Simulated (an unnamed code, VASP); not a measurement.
## Si27C26Cl (Cl_C) in two plane-wave programs

Wanted: the spread between two codes on one cell, functional and k mesh. Of the first pair: The structure shown is the start of the unnamed-code relaxation below; VASP solves that cell, so the two are compared at the walk's first step.

Method: plane waves, with VASP 6.6.1 beside it; r2SCAN, in the unnamed code.

**1. Starting point**

The cell holds 54 atoms: 27 Si, 26 C and 1 Cl. Its edges and angles: a = 9.242 Å, b = 9.242 Å, c = 9.242 Å, α = 60.0°, β = 60.0°, γ = 60.0°. It derives from SiC (SiC (F-43m)). Nearest the centre at fractional (0.417, 0.417, 0.417): Cl54 at 0.05 Å, Si17 at 1.86 Å, Si15 at 1.88 Å, Si14 at 1.89 Å, Si23 at 1.91 Å, C43 at 3.03 Å, C49 at 3.05 Å, C46 at 3.06 Å. The cell carries charge −1.

**2. The unnamed code: relaxation, r2SCAN**

The unnamed code runs on its PAW soft_1 files.

The two programs are compared at the cell with which this relaxation starts, whose forces are those of its first step.

Contents of input.yaml:

```yaml
crystal:
  lattice:
    - [0.0, 6.53488873, 6.53488873]
    - [6.53488873, 0.0, 6.53488873]
    - [6.53488873, 6.53488873, 0.0]
  atoms:
    - { symbol: Si, position: [0.0, 0.0, 0.0] }
    - { symbol: C, position: [0.08333333, 0.08333333, 0.08333333] }
    - { symbol: Si, position: [0.0, 0.0, 0.33333333] }
    - { symbol: C, position: [0.08333333, 0.08333333, 0.41666667] }
    - { symbol: Si, position: [0.0, 0.0, 0.66666667] }
    - { symbol: C, position: [0.08333333, 0.08333333, 0.75] }
    - { symbol: Si, position: [0.0, 0.33333333, 0.0] }
    - { symbol: C, position: [0.08333333, 0.41666667, 0.08333333] }
    - { symbol: Si, position: [0.0, 0.33333333, 0.33333333] }
    - { symbol: C, position: [0.08333333, 0.41666667, 0.41666667] }
    - { symbol: Si, position: [0.0, 0.33333333, 0.66666667] }
    - { symbol: C, position: [0.08333333, 0.41666667, 0.75] }
    - { symbol: Si, position: [0.0, 0.66666667, 0.0] }
    - { symbol: C, position: [0.08333333, 0.75, 0.08333333] }
    - { symbol: Si, position: [0.0, 0.66666667, 0.33333333] }
    - { symbol: C, position: [0.08333333, 0.75, 0.41666667] }
    - { symbol: Si, position: [0.0, 0.66666667, 0.66666667] }
    - { symbol: C, position: [0.08333333, 0.75, 0.75] }
    - { symbol: Si, position: [0.33333333, 0.0, 0.0] }
    - { symbol: C, position: [0.41666667, 0.08333333, 0.08333333] }
    - { symbol: Si, position: [0.33333333, 0.0, 0.33333333] }
    - { symbol: C, position: [0.41666667, 0.08333333, 0.41666667] }
    - { symbol: Si, position: [0.33333333, 0.0, 0.66666667] }
    - { symbol: C, position: [0.41666667, 0.08333333, 0.75] }
    - { symbol: Si, position: [0.33333333, 0.33333333, 0.0] }
    - { symbol: C, position: [0.41666667, 0.41666667, 0.08333333] }
    - { symbol: Si, position: [0.33333333, 0.33333333, 0.33333333] }
    - { symbol: Cl, position: [0.41666667, 0.41666667, 0.41666667] }
    - { symbol: Si, position: [0.33333333, 0.33333333, 0.66666667] }
    - { symbol: C, position: [0.41666667, 0.41666667, 0.75] }
    - { symbol: Si, position: [0.33333333, 0.66666667, 0.0] }
    - { symbol: C, position: [0.41666667, 0.75, 0.08333333] }
    - { symbol: Si, position: [0.33333333, 0.66666667, 0.33333333] }
    - { symbol: C, position: [0.41666667, 0.75, 0.41666667] }
    - { symbol: Si, position: [0.33333333, 0.66666667, 0.66666667] }
    - { symbol: C, position: [0.41666667, 0.75, 0.75] }
    - { symbol: Si, position: [0.66666667, 0.0, 0.0] }
    - { symbol: C, position: [0.75, 0.08333333, 0.08333333] }
    - { symbol: Si, position: [0.66666667, 0.0, 0.33333333] }
    - { symbol: C, position: [0.75, 0.08333333, 0.41666667] }
    - { symbol: Si, position: [0.66666667, 0.0, 0.66666667] }
    - { symbol: C, position: [0.75, 0.08333333, 0.75] }
    - { symbol: Si, position: [0.66666667, 0.33333333, 0.0] }
    - { symbol: C, position: [0.75, 0.41666667, 0.08333333] }
    - { symbol: Si, position: [0.66666667, 0.33333333, 0.33333333] }
    - { symbol: C, position: [0.75, 0.41666667, 0.41666667] }
    - { symbol: Si, position: [0.66666667, 0.33333333, 0.66666667] }
    - { symbol: C, position: [0.75, 0.41666667, 0.75] }
    - { symbol: Si, position: [0.66666667, 0.66666667, 0.0] }
    - { symbol: C, position: [0.75, 0.75, 0.08333333] }
    - { symbol: Si, position: [0.66666667, 0.66666667, 0.33333333] }
    - { symbol: C, position: [0.75, 0.75, 0.41666667] }
    - { symbol: Si, position: [0.66666667, 0.66666667, 0.66666667] }
    - { symbol: C, position: [0.75, 0.75, 0.75] }
  host:
    repeats: [3, 3, 3]
    atoms:
      - { symbol: Si, position: [0.0, 0.0, 0.0] }
      - { symbol: C, position: [0.25, 0.25, 0.25] }
total_charge: -1
basis:
  ecutwfc: 500
  xc_grid: 2
hamiltonian:
  xc: r2scan
  pseudopotentials: { kind: paw, paw: { folder: soft_1 } }
kpoints:
  mp_grid: { grid: [2, 2, 2], shift: [0.5, 0.5, 0.5] }
magnetization:
  spin_polarized: true
  initial_magnetization: 2
  spin_locking: { lock_magnetization: hard }
scf:
  occupations: { method: fixed }
  max_iter: 100
output:
  forces: true
  charged_corrections:
    epsilon: 7.06
    static_epsilon: 10.43
    defect_position: [0.416667, 0.416667, 0.416667]
relax:
  f_tol: 0.02
  max_steps: 80
  random_displacement: { amplitude: 0.05, seed: 7178 }
checkpoint:
  write: "../qm1_M2.relax.run"
  compress: false
  write_wavefunctions: true
  write_every: 100000
```

Run with:

```bash
$ dft run input.yaml --threads 4 --pin off --max-ram 7536MiB --backend cpu --events-out ev --progress --plain --runs-dir out
```

Numbers of over 12 decimals in the logs are rounded to 6 here.

Log:

```text
Warning: This run holds its total moment fixed (magnetization.spin_locking.lock_magnetization: hard) and mixes its density by anderson or broyden (scf.mixing.algorithm, typed or taken by auto). Slabs with a fixed moment have converged under broyden above another state at the same moment, at the default mixing steps and at smaller ones, and under scf.lower_state_search: standard, light or off a state that such a mixer [...]
Engine: dft, x86_64-unknown-linux-gnu
Pseudopotentials: kind: paw
Pseudopotential: Si, paw, valence charge 4, recommended cutoff 500 eV (meta_gga), soft_1/Si.paw
Pseudopotential: C, paw, valence charge 4, recommended cutoff 500 eV (meta_gga), soft_1/C.paw
Pseudopotential: Cl, paw, valence charge 7, recommended cutoff 500 eV (meta_gga), soft_1/Cl.paw
Functional definition: r2SCAN
  parameter k0 = 0.174
  parameter k1 = 0.065
  parameter a1 = 4.9479
  exchange = r2scan_x(k0 = k0, k1 = k1, a1 = a1)
  correlation = r2scan_c
Crystal: 54 atoms, lattice volume = 558.142 Å³
Basis set: ecut = 500 eV, 14163 PW (Γ), exchange–correlation on 144×144×144 points (8 copies of the dense FFT grid, shifted against one another)
Bands: 165, of which v1, the nominal top of the filled ones, is band 110 counted from 1 (109 counted from 0)
Symmetry: 1 space group operations
k-points: 4 of 8 (time reversal used)
Non-local potential: Si, projectors of the file, l = 0: 2, l = 1: 2, l = 2: 1
Non-local potential: C, projectors of the file, l = 0: 2, l = 1: 2, l = 2: 1
Non-local potential: Cl, projectors of the file, l = 0: 2, l = 1: 2, l = 2: 1
PAW form: soft (Blöchl's): semilocal exchange-correlation on the pseudo side does not see the compensation charge
PAW frozen core: Si, regenerated for the run's functional (the file was generated under x = pbe(κ = 0.804, μ = 0.219515), c = pbe(β = 0.066725))
PAW frozen core: C, regenerated for the run's functional (the file was generated under x = pbe(κ = 0.804, μ = 0.219515), c = pbe(β = 0.066725))
PAW frozen core: Cl, regenerated for the run's functional (the file was generated under x = pbe(κ = 0.804, μ = 0.219515), c = pbe(β = 0.066725))
PAW one-centre angular grid: Si, 302 points (default); XC on 160 Gauss nodes
PAW one-centre angular grid: C, 302 points (default); XC on 219 of its mesh's 2255 points in the sphere
PAW one-centre angular grid: Cl, 302 points (default); XC on 160 Gauss nodes
Initial density: superposition of atomic densities (chi_scale 0.1, normalization cell, long waves kept (reshape's long-wave potential 0.29 eV rms))
Starting moments: Σ|m| = 2 μB on 54 of 54 sites
Initial wavefunctions: pseudopotential atomic-orbital guess
Functional: x = r2scan, c = r2scan; τ floored in thin density (d = 2e-4 eV/Å³)
SCF iter   1: F=—  HF=-24917.862506 eV  |F-HF|=—  |Δ(HF+E_count)|=         —  Δρ=7.39e-2 (↑7.20e-2 ↓7.39e-2)  dr2=1.91e2  dr2_τ=3.80e0  dr2_m=1.30e-2  M=2.000 μB ∫|m|=2.000 μB  β_m=1.20  ethr=3.10e-3  ⟨swp⟩=5.0  Hψ=4602  notcnv=0  defer=408
preconditioner: auto → Resta (q_TF=auto, 2.336 Å⁻¹)  ε∞=3.8  [insulator: Δε(μ)=0.063 eV  Ē_g=13.821 eV  n_scr=112 (ndim 8)  ℏωp=23.3 eV  f_vac=0.000  ε∞_Penn≈3.8]
spin=Collinear: Resta preconditioning applied to the charge; magnetization (m = ρ↑ − ρ↓) channel mixes plain (no charge-response kernel on spin).
SCF iter   2: F=—  HF=-24881.962960 eV  |F-HF|=—  |Δ(HF+E_count)|=    3.59e1  Δρ=4.25e-2 (↑4.20e-2 ↓4.25e-2)  dr2=6.05e1  dr2_τ=2.06e-1  dr2_m=7.09e-3  M=2.000 μB ∫|m|=2.014 μB  β_m=1.20  ethr=3.10e-3  ⟨swp⟩=4.0  Hψ=2509  notcnv=0  defer=419  κ⁻¹=1.0e0(r=1)
SCF iter   3: F=—  HF=-24870.823105 eV  |F-HF|=—  |Δ(HF+E_count)|=    1.11e1  Δρ=1.72e-2 (↑1.72e-2 ↓1.59e-2)  dr2=6.11e0  dr2_τ=4.19e-2  dr2_m=3.67e-2  M=2.000 μB ∫|m|=2.082 μB  β_m=1.20  ethr=3.10e-3  ⟨swp⟩=6.4  Hψ=3959  notcnv=0  defer=423  κ⁻¹=5.4e-2(r=2)
SCF iter   4: F=—  HF=-24870.832143 eV  |F-HF|=—  |Δ(HF+E_count)|=   9.04e-3  Δρ=1.29e-2 (↑1.29e-2 ↓1.28e-2)  dr2=3.03e0  dr2_τ=1.01e-2  dr2_m=1.28e-3  M=2.000 μB ∫|m|=2.049 μB  β_m=1.20  ethr=2.78e-3  ⟨swp⟩=3.4  Hψ=1458  notcnv=0  defer=420  κ⁻¹=5.7e-3(r=3)
SCF iter   5: F=—  HF=-24871.190235 eV  |F-HF|=—  |Δ(HF+E_count)|=   3.58e-1  Δρ=4.79e-3 (↑4.79e-3 ↓4.30e-3)  dr2=6.04e-1  dr2_τ=4.55e-3  dr2_m=9.33e-3  M=2.000 μB ∫|m|=2.052 μB  β_m=1.20  ethr=1.38e-3  ⟨swp⟩=5.1  Hψ=2083  notcnv=0  defer=421  κ⁻¹=4.4e-4(r=4)
[...]
k-point 2 ↑: bands = [... 106 lower, 8.9444, 9.1783, 10.8171, 11.7886, 11.8215, 12.6883, 13.3533, 13.4658, ... 51 higher]
  k-point 3 ↓: bands = [... 106 lower, 8.9821, 9.2220, 11.4035, 12.4659, 12.7161, 13.0461, 13.3788, 13.5224, ... 51 higher]
--- Relaxed structure (11 steps of the walk, 10 accepted, 0 SCFs on fresh bases) ---
  F+E_penalty+E_count = -24879.77000613 eV   max|allowed force component| = 1.448e-2 eV/Å
  atoms:
    - { symbol: Si, position: [0.000876048, -0.00074069, -0.000653031] }
    - { symbol: C, position: [0.084138, 0.079872, 0.082554] }
    - { symbol: Si, position: [-0.000610861, 0.00481106, 0.331037] }
    - { symbol: C, position: [0.084130, 0.079913, 0.419602] }
    - { symbol: Si, position: [0.000854042, -0.000755522, 0.666525] }
    - { symbol: C, position: [0.084239, 0.083439, 0.749222] }
    - { symbol: Si, position: [0.00410362, 0.329888, 0.00264781] }
    - { symbol: C, position: [0.082558, 0.421514, 0.080958] }
    - { symbol: Si, position: [0.00414258, 0.329791, 0.329395] }
    - { symbol: C, position: [0.078041, 0.419232, 0.418584] }
    - { symbol: Si, position: [3.5864563387111303e-5, 0.333417, 0.666359] }
    - { symbol: C, position: [0.078435, 0.419133, 0.750064] }
    - { symbol: Si, position: [0.000631152, 0.667100, -0.000903727] }
    - { symbol: C, position: [0.084043, 0.749918, 0.082517] }
    - { symbol: Si, position: [0.000531354, 0.666877, 0.331925] }
    - { symbol: C, position: [0.082288, 0.751553, 0.416117] }
    - { symbol: Si, position: [0.000639462, 0.666784, 0.666655] }
    - { symbol: C, position: [0.084159, 0.749838, 0.749577] }
    - { symbol: Si, position: [0.332615, 0.00472827, -0.00212596] }
    - { symbol: C, position: [0.421125, 0.079939, 0.082566] }
    - { symbol: Si, position: [0.332424, 0.00468987, 0.330875] }
    - { symbol: C, position: [0.420694, 0.076871, 0.419149] }
    - { symbol: Si, position: [0.334003, -0.00130796, 0.666670] }
    - { symbol: C, position: [0.420822, 0.076947, 0.749185] }
    - { symbol: Si, position: [0.330965, 0.329812, 0.00263987] }
    - { symbol: C, position: [0.420130, 0.419228, 0.076542] }
    - { symbol: Si, position: [0.309269, 0.309387, 0.307753] }
    - { symbol: Cl, position: [0.417987, 0.415377, 0.416313] }
    - { symbol: Si, position: [0.309470, 0.309208, 0.739652] }
    - { symbol: C, position: [0.420332, 0.419246, 0.750100] }
    - { symbol: Si, position: [0.333455, 0.666869, -0.000979407] }
    - { symbol: C, position: [0.417654, 0.751551, 0.080774] }
    - { symbol: Si, position: [0.321196, 0.705184, 0.319694] }
    - { symbol: C, position: [0.417721, 0.751449, 0.416172] }
    - { symbol: Si, position: [0.333676, 0.666709, 0.666609] }
    - { symbol: C, position: [0.417214, 0.749885, 0.749536] }
    - { symbol: Si, position: [0.668064, -0.00076254, -0.00068148] }
    - { symbol: C, position: [0.750753, 0.083440, 0.082718] }
    - { symbol: Si, position: [0.668211, -0.00131334, 0.332475] }
    - { symbol: C, position: [0.750684, 0.076936, 0.419311] }
    - { symbol: Si, position: [0.668254, -0.00135841, 0.666717] }
    - { symbol: C, position: [0.750773, 0.083433, 0.749236] }
    - { symbol: Si, position: [0.667888, 0.333424, -0.00147493] }
    - { symbol: C, position: [0.751563, 0.419147, 0.076916] }
    - { symbol: Si, position: [0.741406, 0.309112, 0.307885] }
    - { symbol: C, position: [0.751590, 0.419274, 0.418815] }
    - { symbol: Si, position: [0.667815, 0.333527, 0.666277] }
    - { symbol: C, position: [0.751085, 0.416101, 0.749577] }
    - { symbol: Si, position: [0.668183, 0.666776, -0.000869688] }
    - { symbol: C, position: [0.751109, 0.749833, 0.082633] }
    - { symbol: Si, position: [0.668147, 0.666699, 0.332146] }
    - { symbol: C, position: [0.751050, 0.749892, 0.415688] }
    - { symbol: Si, position: [0.667646, 0.666043, 0.666125] }
    - { symbol: C, position: [0.751028, 0.749719, 0.749523] }
```

Wall time 3.9 min (4 threads of Intel Xeon 6975P-C (Granite Rapids), shared host); peak memory 3.4 GiB.

**3. VASP: single point, r2SCAN, start cell, pair 1**

The same cell, functional and mesh now go to VASP, with its own data sets.

Lines of VASP's logs that name or quote its potential files are left out.

Contents of INCAR:

```
SYSTEM = Si27C26Cl
PREC = Accurate
ENCUT = 580
EDIFF = 1E-06
NELM = 200
ISMEAR = 0
SIGMA = 0.01
LREAL = Auto
ALGO = Normal
METAGGA = R2SCAN
LASPH = .TRUE.
NELECT = 220
NBANDS = 147
ISPIN = 2
MAGMOM = 0 0.01 0 0.01 0.01 0 0 0 0 0.01 0.01 0 0.01 0.05 0.05 0 -0 0 0 0 0 0 0.05 0 0 0 0 0.02 0.02 0 0.03 0.02 0.02 0 0.01 0 0.02 0.02 0.02 0.02 0.02 0.01 0.01 0 0 0.02 0 0.02 0.02 0 0 0 0 0.03
LORBIT = 11
LWAVE = .FALSE.
LCHARG = .FALSE.
ISIF = 2
ISYM = 0
NUPDOWN = 2
GGA_COMPAT = .FALSE.
LMIXTAU = .TRUE.
```

Contents of POSCAR:

```
Si27C26Cl
1.0
    0.0000000000      6.5348887282      6.5348887282
    6.5348887282      0.0000000000      6.5348887282
    6.5348887282      6.5348887282      0.0000000000
Si C Cl
27 26 1
Direct
    0.0033911825      0.0002293842      0.0026860442
    0.0060704171      0.9999833968      0.3290090451
    0.0014205292      0.9962992484      0.6633219295
    0.0008207485      0.3378246504      0.9939098427
    0.9969493742      0.3398753357      0.3320011388
    0.9999811014      0.3390693541      0.6616521994
    0.9982340939      0.6706914505      0.0031526168
    0.0026020336      0.6607697819      0.3325755174
    0.9961540279      0.6636099221      0.6678176449
    0.3272491834      0.0030413678      0.0034765703
    0.3280880653      0.0054691061      0.3324827844
    0.3293787530      0.0033877394      0.6709039254
    0.3312334900      0.3281680973      0.0029036455
    0.3327515724      0.3282348926      0.3390086032
    0.3391210764      0.3337913759      0.6651760544
    0.3392200070      0.6631581929      0.0009026933
    0.3397656934      0.6633513102      0.3309635542
    0.3329368089      0.6618463114      0.6725568227
    0.6602046614      0.0024124359      0.0032005136
    0.6675967536      0.9996955572      0.3383772229
    0.6680670753      0.0043465162      0.6605393266
    0.6731919521      0.3308629404      0.9970673563
    0.6694710778      0.3379428620      0.3306126684
    0.6732712955      0.3315781018      0.6640406869
    0.6676959902      0.6681016589      0.9936499301
    0.6644641830      0.6615114166      0.3371646545
    0.6708802831      0.6610115611      0.6693581455
    0.0871461663      0.0790933896      0.0799457377
    0.0882626352      0.0810787332      0.4189059086
    0.0817525014      0.0805079508      0.7565822014
    0.0886886562      0.4182277027      0.0785507637
    0.0842449693      0.4102727088      0.4203565836
    0.0873467053      0.4104936001      0.7500808665
    0.0864302398      0.7451357173      0.0807726071
    0.0870041593      0.7522815926      0.4170180417
    0.0834473275      0.7524036299      0.7437621668
    0.4198571872      0.0877413563      0.0797104621
    0.4134898255      0.0838718183      0.4132593702
    0.4202678292      0.0791653112      0.7465390312
    0.4201591051      0.4106663650      0.0826904669
    0.4220657175      0.4122158176      0.7473890839
    0.4168103870      0.7508212770      0.0774944335
    0.4158246778      0.7451361764      0.4165281328
    0.4204115195      0.7538225523      0.7470143262
    0.7557043747      0.0783119685      0.0835177189
    0.7500111637      0.0884354002      0.4109925374
    0.7538216341      0.0769743022      0.7516433262
    0.7544196550      0.4190355206      0.0822144833
    0.7468857854      0.4122859029      0.4212987573
    0.7509873854      0.4130549291      0.7467801217
    0.7483070031      0.7498017493      0.0894677820
    0.7503549339      0.7436646900      0.4192114226
    0.7447463457      0.7554793517      0.7492195665
    0.4105737850      0.4210304283      0.4168676948
```

Contents of KPOINTS:

```
Points of the shifted mesh
8
Reciprocal
 0.2500000000  0.2500000000  0.2500000000 1
 0.2500000000  0.2500000000  0.7500000000 1
 0.2500000000  0.7500000000  0.2500000000 1
 0.2500000000  0.7500000000  0.7500000000 1
 0.7500000000  0.2500000000  0.2500000000 1
 0.7500000000  0.2500000000  0.7500000000 1
 0.7500000000  0.7500000000  0.2500000000 1
 0.7500000000  0.7500000000  0.7500000000 1
```

PAW data sets: Si, C and Cl (PBE family, release 64).

Run with:

```bash
$ export OMP_NUM_THREADS=3
$ mpirun -np 1 vasp_std
```

Log:

```text
[banner, memory and clock lines left out]
running    1 mpi-ranks, on    1 nodes
[...]
Offloading initialized ...    1 GPUs detected
[...]
|                                                                             |
|               ----> ADVICE to this user running VASP <----                  |
|                                                                             |
|     You enforced a specific xc type in the INCAR file but a different       |
|     [... a line on the potential file left out ...]
|     I HOPE YOU KNOW WHAT YOU ARE DOING!                                     |
|                                                                             |

 LDA part: xc-table for (None), standard interpolation
 POSCAR, INCAR and KPOINTS ok, starting setup
[...]
entering main loop
       N       E                     dE             d eps       ncg     rms          rms(c)
DAV:   1     0.674218516023E+03    0.67422E+03   -0.11143E+05  4704   0.153E+03
DAV:   2    -0.492125124283E+03   -0.11663E+04   -0.11090E+04  5776   0.258E+02
DAV:   3    -0.574543372291E+03   -0.82418E+02   -0.81349E+02  5680   0.645E+01
DAV:   4    -0.576477493145E+03   -0.19341E+01   -0.19221E+01  5776   0.105E+01
DAV:   5    -0.576520905540E+03   -0.43412E-01   -0.43336E-01  5656   0.157E+00BRMIX: very serious problems
 the old and the new charge density differ
 old charge density:   219.00000 new  220.00000
    0.501E+01
DAV:   6    -0.490688429484E+03    0.85832E+02   -0.12857E+02  5656   0.237E+01    0.299E+01
DAV:   7    -0.492348945235E+03   -0.16605E+01   -0.25905E+01  5552   0.103E+01    0.172E+01
DAV:   8    -0.492560149965E+03   -0.21120E+00   -0.85752E-01  5733   0.293E+00    0.672E+00
DAV:   9    -0.492622972671E+03   -0.62823E-01   -0.50984E-01  5296   0.168E+00    0.201E+00
[...]
DAV:  13    -0.492626165740E+03   -0.27924E-03   -0.32031E-04  5320   0.516E-02    0.870E-02
DAV:  14    -0.492626231684E+03   -0.65944E-04   -0.12604E-04  5320   0.353E-02    0.316E-02
DAV:  15    -0.492626231823E+03   -0.13915E-06   -0.95387E-06  5512   0.887E-03
   1 F= -.49262623E+03 E0= -.49262623E+03  d E =-.848790E-07  mag=     2.0001
```

Hardware: 1 × NVIDIA H100 80GB HBM3 (shared with other runs) with 1 MPI rank × 3 threads of AMD EPYC 7R13 (Zen 3), shared host.

From OUTCAR (step 3):

```text
  FREE ENERGIE OF THE ION-ELECTRON SYSTEM (eV)
  ---------------------------------------------------
  free  energy   TOTEN  =      -492.6262318232 eV

  energy  without entropy=     -492.6262317383  energy(sigma->0) =     -492.62623178

 magnetization (x)
# of ion       s       p       d       tot
------------------------------------------
    1        0.000   0.001   0.000   0.001
    2        0.001   0.004   0.000   0.005
    3        0.000   0.002   0.000   0.002
    4        0.004   0.006   0.000   0.010
    5        0.005   0.012   0.000   0.017
    6        0.002   0.004   0.000   0.005
    7        0.000   0.002   0.000   0.002
    8        0.001   0.002   0.000   0.003
    9        0.002   0.002   0.000   0.004
   10        0.002   0.006   0.000   0.008
   11        0.004   0.010   0.000   0.014
   12        0.001   0.002   0.000   0.003
   13        0.002   0.006   0.000   0.009
[...]
--------------------------------------------------
tot          0.183   0.305   0.000   0.488
```

The run ends at a pressure of 8.71 GPa, with forces up to 10 eV/Å.

(Part 1 of 2 ends here.)

[Lines on the potential files, build, host, timing and source positions are cut from VASP's logs without a mark.]

[Logs are printed without paths, hosts, clocks, repeated set-up lines and the standing remarks that a program may print on its own settings, such as how far it seeks lower states.]

[Hosts, paths, dates, database ids (printed as entryN), source tags and the programs' standing remarks are cut or masked in the printed files.]

[VASP runs that did not converge can be left out without a line of their own.]
